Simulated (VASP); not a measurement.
# O on Ag(111): which site?, part 2 of 7

Aim: adsorption energies of O on the high-symmetry sites of Ag(111), at a coverage of 1/4.

VASP 6.6.1, plane waves and PAW; the level of theory is named at each step.

So far. Step 2 (The bulk reference): Energy at zero smearing: -2.71404 eV.

## 3. Relaxing the slab

Level of this step: PBE; plane waves and PAW (Ag) (VASP).

System of this step: Ag(111). The cell holds 12 atoms: 12 Ag. Its edges and angles: a = 5.862 Å, b = 5.862 Å, c = 19.787 Å, α = 90.0°, β = 90.0°, γ = 60.0°. It derives from Ag. 3 layers of fcc Ag, cut at this functional's lattice. Vacuum lies along c.

The free atoms relax, while those held by selective dynamics keep their cut positions.

Contents of INCAR:

```
SYSTEM = Ag
PREC = Normal
ENCUT = 440
EDIFF = 1E-05
NELM = 120
ISMEAR = 1
SIGMA = 0.15
LREAL = .FALSE.
ALGO = Fast
GGA = PE
NBANDS = 81
LASPH = .TRUE.
LORBIT = 11
LWAVE = .FALSE.
LCHARG = .FALSE.
KPAR = 4
IBRION = 2
NSW = 40
ISIF = 2
EDIFFG = -0.03
POTIM = 0.4
MAXMIX = 40
IDIPOL = 3
LDIPOL = .TRUE.
DIPOL = 0.5 0.5 0.5
```

Contents of POSCAR:

```
Ag
1.0
    5.8624623566      0.0000000000      0.0000000000
    2.9312311783      5.0770413295      0.0000000000
    0.0000000000      0.0000000000     19.7866804700
Ag
12
Selective dynamics
Direct
    0.1666666700      0.1666666700      0.3790428600  F F F
    0.6666666700      0.1666666700      0.3790428600  F F F
    0.1666666700      0.6666666700      0.3790428600  F F F
    0.6666666700      0.6666666700      0.3790428600  F F F
    0.8333333300      0.3333333300      0.5000000000  T T T
    0.3333333300      0.3333333300      0.5000000000  T T T
    0.8333333300      0.8333333300      0.5000000000  T T T
    0.3333333300      0.8333333300      0.5000000000  T T T
    0.0000000000      0.0000000000      0.6209571400  T T T
    0.5000000000      0.0000000000      0.6209571400  T T T
    0.0000000000      0.5000000000      0.6209571400  T T T
    0.5000000000      0.5000000000      0.6209571400  T T T
```

Contents of KPOINTS:

```
Automatic mesh
0
Gamma
6 6 1
0 0 0
```

The projector-augmented-wave data sets are Ag (PBE family, release 64).

Started as:

```console
> mpirun -np 4 vasp_std
```

Log:

```text
[banner, memory and clock lines left out]
running    4 mpi-ranks, on    1 nodes
 distrk:  each k-point on    1 cores,    4 groups
 distr:  one band on    1 cores,    1 groups

 POSCAR found type information on POSCAR Ag
 POSCAR found :  1 types and      12 ions
 LDA part: xc-table for (Slater+PW92), standard interpolation
 POSCAR, INCAR and KPOINTS ok, starting setup
 FFT: planning ... GRIDC
 FFT: planning ... GRID_SOFT
 FFT: planning ... GRID
 WAVECAR not read
 entering main loop
       N       E                     dE             d eps       ncg     rms          rms(c)
DAV:   1     0.765406017794E+03    0.76541E+03   -0.54734E+04  1134   0.122E+03
DAV:   2    -0.706995957287E+00   -0.76611E+03   -0.72525E+03  1273   0.279E+02
DAV:   3    -0.315600187908E+02   -0.30853E+02   -0.30208E+02  1218   0.536E+01
DAV:   4    -0.320245013978E+02   -0.46448E+00   -0.46312E+00  1353   0.676E+00
DAV:   5    -0.320333014848E+02   -0.88001E-02   -0.87978E-02  1322   0.911E-01    0.138E+01
RMM:   6    -0.298018268254E+02    0.22315E+01   -0.80632E+00  1138   0.115E+01    0.918E+00
RMM:   7    -0.297547159288E+02    0.47111E-01   -0.56533E-01  1138   0.228E+00    0.530E+00
RMM:   8    -0.297367700550E+02    0.17946E-01   -0.53327E-02  1138   0.881E-01    0.468E-01
RMM:   9    -0.297348029218E+02    0.19671E-02   -0.10553E-02  1140   0.387E-01    0.951E-02
RMM:  10    -0.297347065934E+02    0.96328E-04   -0.13837E-03  1166   0.114E-01    0.845E-02
RMM:  11    -0.297344411026E+02    0.26549E-03   -0.55731E-04  1136   0.786E-02    0.317E-02
RMM:  12    -0.297344495501E+02   -0.84474E-05   -0.10440E-04  1102   0.354E-02    0.238E-02
RMM:  13    -0.297344749923E+02   -0.25442E-04   -0.24884E-05   722   0.157E-02    0.160E-02
RMM:  14    -0.297346615879E+02   -0.18660E-03   -0.83435E-05   919   0.227E-02    0.113E-02
RMM:  15    -0.297346895967E+02   -0.28009E-04   -0.89467E-06   668   0.781E-03    0.726E-03
RMM:  16    -0.297347761006E+02   -0.86504E-04   -0.11463E-05   674   0.811E-03    0.422E-03
RMM:  17    -0.297348130202E+02   -0.36920E-04   -0.48730E-06   653   0.511E-03    0.303E-03
RMM:  18    -0.297348507294E+02   -0.37709E-04   -0.14791E-06   521   0.346E-03    0.197E-03
RMM:  19    -0.297348930394E+02   -0.42310E-04   -0.13195E-06   337   0.271E-03    0.924E-04
RMM:  20    -0.297349058346E+02   -0.12795E-04   -0.64293E-07   375   0.284E-03    0.122E-03
RMM:  21    -0.297349103068E+02   -0.44722E-05   -0.30050E-07   171   0.183E-03
   1 F= -.29734910E+02 E0= -.29733176E+02  d E =-.297349E+02
 curvature:   0.00 expect dE= 0.000E+00 dE for cont linesearch  0.000E+00
 trial: gam= 0.00000 g(F)=  0.612E-03 g(S)=  0.000E+00 ort = 0.000E+00 (trialstep = 0.100E+01)
 search vector abs. value=  0.612E-03
 bond charge predicted
       N       E                     dE             d eps       ncg     rms          rms(c)
DAV:   1    -0.297354027040E+02   -0.49687E-03   -0.16465E-01  1193   0.126E+00    0.226E-02
RMM:   2    -0.297354228742E+02   -0.20170E-04   -0.89325E-04  1137   0.153E-01    0.129E-02
RMM:   3    -0.297354562790E+02   -0.33405E-04   -0.14633E-04  1101   0.621E-02    0.185E-02
RMM:   4    -0.297354983758E+02   -0.42097E-04   -0.47826E-05   895   0.305E-02    0.515E-03
RMM:   5    -0.297354984146E+02   -0.38819E-07   -0.83261E-06   643   0.137E-02
   2 F= -.29735498E+02 E0= -.29733851E+02  d E =-.588108E-03
[...]
3 F= -.29736940E+02 E0= -.29735534E+02  d E =-.202995E-02
[...]
4 F= -.29738295E+02 E0= -.29737376E+02  d E =-.338463E-02
[...]
5 F= -.29739029E+02 E0= -.29738212E+02  d E =-.733674E-03
[...]
6 F= -.29740847E+02 E0= -.29740289E+02  d E =-.255190E-02
 curvature:  -7.87 expect dE=-0.128E-02 dE for cont linesearch -0.794E-03
 ZBRENT: increasing intervall
 opt :  11.0139  next Energy=   -29.741759 (dE=-0.346E-02)
 bond charge predicted
       N       E                     dE             d eps       ncg     rms          rms(c)
DAV:   1    -0.297326883644E+02    0.81488E-02   -0.18118E+01  1134   0.134E+01    0.217E-01
RMM:   2    -0.297406471324E+02   -0.79588E-02   -0.81774E-02  1138   0.156E+00    0.601E-02
RMM:   3    -0.297418797167E+02   -0.12326E-02   -0.11648E-02  1140   0.589E-01    0.554E-02
RMM:   4    -0.297420874005E+02   -0.20768E-03   -0.23431E-03  1171   0.232E-01    0.337E-02
RMM:   5    -0.297421462677E+02   -0.58867E-04   -0.54965E-04  1135   0.109E-01    0.440E-02
RMM:   6    -0.297421651165E+02   -0.18849E-04   -0.13350E-04  1084   0.520E-02    0.356E-02
RMM:   7    -0.297421711844E+02   -0.60679E-05   -0.37440E-05   869   0.268E-02
   7 F= -.29742171E+02 E0= -.29742198E+02  d E =-.387624E-02
 curvature:  -9.04 expect dE=-0.116E-03 dE for cont linesearch -0.275E-04
 trial: gam= 0.00000 g(F)=  0.128E-04 g(S)=  0.000E+00 ort =-0.688E-04 (trialstep = 0.308E+01)
 search vector abs. value=  0.128E-04
 reached required accuracy - stopping structural energy minimisation
```

Elapsed: 5.1 min, on 4 MPI ranks of AMD EPYC 7R43, shared host; peak memory 1.7 GiB; 20 min of CPU time.

OUTCAR, selected parts (step 3):

```text
  LATTYP: Found a hexagonal cell.
 ALAT       =     5.8624623566
 C/A-ratio  =     3.3751484046

 Subroutine GETGRP returns: Found 12 space group operations
 (whereof  6 operations were pure point group operations)

The static configuration has the point symmetry C_3v.
 The point group associated with its full space group is D_3d.

 Found      7 irreducible k-points:

   k-points           NKPTS =      7   k-points in BZ     NKDIM =      7   number of bands    NBANDS=     81

   dimension x,y,z NGX =    30 NGY =   30 NGZ =  108
   dimension x,y,z NGXF=    60 NGYF=   60 NGZF=  216

   ENCUT  =  440.0 eV  32.34 Ry    5.69 a.u.  10.03 10.03 33.84*2*pi/ulx,y,z

   NELECT =     132.0000    total number of electrons

 dipolmoment           0.000000      0.000000      0.000277 electrons x Angstroem

 E-fermi :   0.0017

 k-point     1 :       0.0000    0.0000    0.0000
  band No.  band energies     occupation
    ...
     59      -2.6655      2.00000
     60      -2.6417      2.00000
     61      -2.6417      2.00000
     62      -2.6417      2.00000
     63      -1.2545      2.00000
     64       0.4139     -0.00071
     65       0.4139     -0.00071
     66       0.4140     -0.00071
     67       0.5304     -0.00001
     68       1.2898     -0.00000
    ...

 k-point     2 :       0.1667    0.0000    0.0000
  band No.  band energies     occupation
    ...
     60      -2.7556      2.00000
     61      -2.7556      2.00000
     62      -2.7474      2.00000
     63      -1.0726      2.00000
     64      -1.0273      2.00000
     65       0.1178      0.03397
     66       0.1178      0.03396
     67       0.2314     -0.05252
     68       0.8801     -0.00000
     69       1.2469     -0.00000
    ...

  Total       -2.2443990     -2.2443990     -0.1002828      0.0000000      0.0000000     -0.0000000
  in kB       -6.1058613     -6.1058613     -0.2728181      0.0000000      0.0000000     -0.0000000
  external PRESSURE =      -4.1615136 kB  Pullay stress =       0.0000000 kB

  energy-cutoff  :      440.00
  volume of cell :      588.93
      direct lattice vectors                 reciprocal lattice vectors
     5.862462357  0.000000000  0.000000000     0.170576788 -0.098482555  0.000000000
     2.931231178  5.077041330  0.000000000     0.000000000  0.196965109  0.000000000
     0.000000000  0.000000000 19.786680470     0.000000000  0.000000000  0.050539048

 POSITION                                       TOTAL-FORCE (eV/Angst)
 -----------------------------------------------------------------------------------
      1.46562      0.84617      7.50000         0.000000     -0.000000     -0.006738
      4.39685      0.84617      7.50000        -0.000000      0.000000     -0.006738
      2.93123      3.38469      7.50000        -0.000000     -0.000000     -0.006738
      5.86246      3.38469      7.50000        -0.000000      0.000000     -0.006738
      5.86246      1.69235      9.86442         0.000000     -0.000000      0.008857
      2.93123      1.69235      9.86442         0.000000     -0.000000      0.008857
      7.32808      4.23087      9.86442        -0.000000     -0.000000      0.008857
      4.39685      4.23087      9.86442         0.000000      0.000000      0.008857
      0.00000      0.00000     12.23098        -0.000000     -0.000000     -0.002119
      2.93123      0.00000     12.23098        -0.000000     -0.000000     -0.002119
      1.46562      2.53852     12.23098        -0.000000     -0.000000     -0.002119
      4.39685      2.53852     12.23098        -0.000000     -0.000000     -0.002119
 -----------------------------------------------------------------------------------
    total drift:                                0.000000      0.000000      0.086195

  FREE ENERGIE OF THE ION-ELECTRON SYSTEM (eV)
  ---------------------------------------------------
  free  energy   TOTEN  =       -29.7421711844 eV

  energy  without entropy=      -29.7422524830  energy(sigma->0) =      -29.74219828

 reached required accuracy - stopping structural energy minimisation

 vacuum level on the upper side and lower side of the slab         4.413         4.430

 total charge
# of ion       s       p       d       tot
------------------------------------------
    1        0.419   0.206   9.178   9.803
    2        0.419   0.206   9.178   9.803
    3        0.419   0.206   9.178   9.803
    4        0.419   0.206   9.178   9.803
    5        0.403   0.265   9.176   9.844
    6        0.403   0.265   9.176   9.844
    7        0.403   0.265   9.176   9.844
    8        0.403   0.265   9.176   9.844
    9        0.419   0.206   9.178   9.803
   10        0.419   0.206   9.178   9.803
   11        0.419   0.206   9.178   9.803
   12        0.419   0.206   9.178   9.803
--------------------------------------------------
tot          4.965   2.710 110.125 117.800

[... 7 further parts left out ...]
```

CONTCAR:

```
Ag
   1.00000000000000
     5.8624623566000000    0.0000000000000000    0.0000000000000000
     2.9312311783000000    5.0770413295000001    0.0000000000000000
     0.0000000000000000    0.0000000000000000   19.7866804700000003
  Ag
    12
Selective dynamics
Direct
     0.1666666699999979    0.1666666699999979    0.3790428599999984   F   F   F
     0.6666666699999979    0.1666666699999979    0.3790428599999984   F   F   F
     0.1666666699999979    0.6666666699999979    0.3790428599999984   F   F   F
     0.6666666699999979    0.6666666699999979    0.3790428599999984   F   F   F
     0.8333333300000021    0.3333333300000021    0.4985386084332203   T   T   T
     0.3333333300000021    0.3333333300000021    0.4985386084332203   T   T   T
     0.8333333300000021    0.8333333300000021    0.4985386084332203   T   T   T
     0.3333333300000021    0.8333333300000021    0.4985386084332203   T   T   T
     0.0000000000000000    0.0000000000000000    0.6181420106409315   T   T   T
     0.5000000000000000    0.0000000000000000    0.6181420106409315   T   T   T
     0.0000000000000000    0.5000000000000000    0.6181420106409315   T   T   T
     0.5000000000000000    0.5000000000000000    0.6181420106409315   T   T   T
```

The run keeps the 6 symmetry operations of its start, so it cannot find a distortion of lower symmetry.

Relaxation path:

| step | energy less that of the first step (eV) | largest force (eV/Å) |
| --- | --- | --- |
| 1 | 0.0000 | 0.0630 |
| 2 | -0.0006 | 0.0542 |
| 3 | -0.0020 | 0.0300 |
| 4 | -0.0034 | 0.0680 |
| 5 | -0.0041 | 0.0568 |
| 6 | -0.0059 | 0.0321 |
| 7 | -0.0073 | 0.0089 |

The atoms that moved most (Å):

| atom | dx | dy | dz | length |
| --- | --- | --- | --- | --- |
| Ag12 | 0.000 | 0.000 | -0.056 | 0.056 |
| Ag11 | 0.000 | 0.000 | -0.056 | 0.056 |
| Ag10 | 0.000 | 0.000 | -0.056 | 0.056 |
| Ag9 | 0.000 | 0.000 | -0.056 | 0.056 |
| Ag8 | 0.000 | 0.000 | -0.029 | 0.029 |
| Ag7 | 0.000 | 0.000 | -0.029 | 0.029 |
| Ag6 | 0.000 | 0.000 | -0.029 | 0.029 |
| Ag5 | 0.000 | 0.000 | -0.029 | 0.029 |

Final coordinates:

```
Ag
1.0
     5.86246    0.00000    0.00000
     2.93123    5.07704    0.00000
     0.00000    0.00000   19.78668
Ag
12
Direct
  0.16667 0.16667 0.37904
  0.66667 0.16667 0.37904
  0.16667 0.66667 0.37904
  0.66667 0.66667 0.37904
  0.83333 0.33333 0.49854
  0.33333 0.33333 0.49854
  0.83333 0.83333 0.49854
  0.33333 0.83333 0.49854
  0.00000 0.00000 0.61814
  0.50000 0.00000 0.61814
  0.00000 0.50000 0.61814
  0.50000 0.50000 0.61814
```

Numbers from this step:

| Property | Result |
| --- | --- |
| electronic cycles | 59 |
| electrons | 132 |
| free energy (TOTEN) | -29.74 eV |
| Fermi energy | 0.0017 eV |
| dipole moment | 0, 0, 2.77e-4 e·Å |

The run ended after 7 ionic steps, 0.007 eV below its first step, once the forces on the free atoms met EDIFFG = -0.03.

[end of part 2 of 7]

[Lines on the potential files, build, host, timing and source positions are cut from VASP's logs without a mark.]

[Logs are printed without paths, hosts, clocks, repeated set-up lines and the standing remarks that a program may print on its own settings, such as how far it seeks lower states.]

[Hosts, paths, dates, database ids (printed as entryN), source tags and the programs' standing remarks are cut or masked in the printed files.]

[Runs that stopped without an error message from VASP are left out.]

[In band tables of VASP the shares of atoms and orbitals are scaled to a sum of 1 inside the atoms' spheres.]
